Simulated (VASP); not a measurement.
Given:

```cif
data_Sr
_chemical_formula_sum 'Sr1'
_space_group_name_H-M_alt 'P 1'
_space_group_IT_number 1
_cell_length_a 4.25569
_cell_length_b 4.25569
_cell_length_c 4.25569
_cell_angle_alpha 60.000
_cell_angle_beta 60.000
_cell_angle_gamma 60.000
loop_
_space_group_symop_operation_xyz
  'x, y, z'
loop_
_atom_site_label
_atom_site_type_symbol
_atom_site_fract_x
_atom_site_fract_y
_atom_site_fract_z
_atom_site_occupancy
Sr1 Sr 0.00000 0.00000 0.00000 1
```

The numbers are results of PBE GGA, VASP's PBE PAW potentials (set 64) (plane waves; VASP 6.6.1), not measurements. Settings: 480 eV cut-off, 8×8×8 Γ-centred mesh, Gaussian smearing of 0.050 eV, potentials Sr_sv.

Each relaxation starts from this cell; other phases were not tried.

Task: The cell is relaxed at 2 GPa. What happens?

Result: The volume per atom goes from 54.50 to 47.70 Å³ (-12.5 %), and the cell stays fcc; its conventional cubic cell (four atoms, where the cell given above is the primitive one) has a = 5.7568 Å, b = 5.7568 Å, c = 5.7568 Å, α = 90.00°, β = 90.00°, γ = 90.00°, space group Fm-3m.

Task: The cell is relaxed at 20 GPa. What happens?

Result: The volume per atom goes from 54.50 to 28.66 Å³ (-47.4 %), and the cell stays fcc, because the relaxation keeps the starting symmetry (real strontium turns bcc well below this pressure); its conventional cubic cell has a = b = c = 4.858 Å, α = β = γ = 90.00°, space group Fm-3m.

Failed runs are left out, and for metals the shear rows, which the mesh's noise covers.

The compound is Sr in the fcc structure.
